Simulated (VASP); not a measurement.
Given:

```yaml
crystal:
  lattice:
    - [1.73910, -3.01221, 0.00000]
    - [1.73910, 3.01221, 0.00000]
    - [0.00000, 0.00000, 5.81400]
  atoms:
    - { symbol: Ti, position: [0.00000, 0.00000, 0.00000] }
    - { symbol: S, position: [0.33333, 0.66667, 0.25000] }
    - { symbol: S, position: [0.66667, 0.33333, 0.75000] }
```

The numbers are results of r2SCAN meta-GGA, VASP's PBE PAW potentials (set 64) (plane waves; VASP), not measurements. Settings: 400 eV cut-off, 9×9×5 Γ-centred mesh, first-order Methfessel-Paxton smearing of 0.10 eV, potentials Ti_sv S.

### Question
Give the force on each atom (eV/Å).

### Answer

```csv
atom,Fx,Fy,Fz
Ti1,0.000,0.000,0.000
S2,0.000,0.000,-0.914
S3,0.000,0.000,0.914
```

### Question
Give the stress tensor in GPa (positive for a compressed cell).

### Answer

```
-5.43   0.00   0.00
 0.00  -5.43   0.00
 0.00   0.00  -6.00
```
The pressure is its mean diagonal, -5.62 GPa.

The compound is TiS2 in the 1T layered structure. The cell was not relaxed at this level. The run is one of a series of settings (GGA removed, LMIXTAU = .TRUE., METAGGA = R2SCAN against the base run), some of them coarse on purpose.
